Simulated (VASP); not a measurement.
F at a quarter monolayer on a four-layer 2×2 slab of Hf (hcp) (0 0 0 1), all atoms relaxed. Method: PBE GGA, VASP's PBE PAW potentials (set 64) (plane waves; VASP). Run with PREC = Normal, EDIFF = 1E-5, 400 eV cut-off, 5×5×1 Γ-centred mesh, first-order Methfessel-Paxton smearing of 0.10 eV, potentials Hf F.

Adsorption energies count from the clean slab and half a F2 molecule; negative means bound. No zero-point terms.

Problem. Starting from the sites hcp, fcc, which ends lowest, and with what geometry?

Solution. The start at fcc.
```json
[
 {"starting site": "hcp", "adsorption energy (eV)": "-5.10", "Hf neighbours at the end": "3", "shortest bond to Hf (Å)": "2.27", "height above the top layer (Å)": "1.37", "change of the top face's work function (eV)": "-0.33"},
 {"starting site": "fcc", "adsorption energy (eV)": "-5.44", "Hf neighbours at the end": "3", "shortest bond to Hf (Å)": "2.25", "height above the top layer (Å)": "1.23", "change of the top face's work function (eV)": "-0.33"}
]
```

Runs of the series that failed, ran out of time, didn't relax or are held back are left out.
